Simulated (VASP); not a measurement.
Computed with PBE GGA, VASP's PBE PAW potentials (set 64) (plane waves; VASP).

The input files of a VASP run:

### POSCAR
```
ZrO2
1
    0.0000000000     2.5954670000     2.5954670000
    2.5954670000     0.0000000000     2.5954670000
    2.5954670000     2.5954670000     0.0000000000
Zr O
1 2
Direct
  0.0040100000   0.0017120000  -0.0067250000
  0.2530750000   0.2409440000   0.2508860000
  0.7429150000   0.7573440000   0.7558400000
```

KPOINTS:
```
Automatic mesh
0
Gamma
11 11 11
0 0 0
```

### INCAR
```
SYSTEM = ZrO2
PREC = Accurate
ENCUT = 400
EDIFF = 1E-6
NELM = 100
ALGO = Normal
LREAL = .FALSE.
LASPH = .TRUE.
ISMEAR = 0
SIGMA = 0.02
GGA = PE
LMAXMIX = 4
LWAVE = .FALSE.
LCHARG = .FALSE.
ISIF = 2
IBRION = 2
NSW = 50
EDIFFG = -0.005
```

POTCAR, in this order: Zr_sv O (PBE.64 set). Program: vasp_std.

Estimate the energy per atom (σ→0).

The energy per atom (σ→0) comes out as -9.521 eV/atom.

### OSZICAR
```
...
DAV:   3    -0.285644837266E+02    0.70023E-05   -0.14709E-05 23816   0.354E-02    0.870E-03
DAV:   4    -0.285644832054E+02    0.52118E-06   -0.65372E-06 31176   0.213E-02
   7 F= -.28564483E+02 E0= -.28564483E+02  d E =-.266671E-04
       N       E                     dE             d eps       ncg     rms          rms(c)
DAV:   1    -0.285644846274E+02   -0.90089E-06   -0.43931E-03 21312   0.610E-01    0.887E-03
DAV:   2    -0.285644890350E+02   -0.44076E-05   -0.56798E-05 31320   0.687E-02    0.562E-03
DAV:   3    -0.285644883826E+02    0.65247E-06   -0.12175E-06 16080   0.105E-02
   8 F= -.28564488E+02 E0= -.28564488E+02  d E =-.318443E-04
```

The structure is cubic fluorite ZrO2 from a computed database's entry, with the cell rescaled: at a = 5.191 Å it is stretched, so the energy isn't that of the relaxed crystal. How this phase stands against others isn't given here. In the starting cell atoms are displaced from their ideal sites. This run relaxes the ions in a fixed cell. The run is one of a series of settings (EDIFFG = -0.005, IBRION = 2, NSW = 50 against the base run), some of them coarse on purpose.
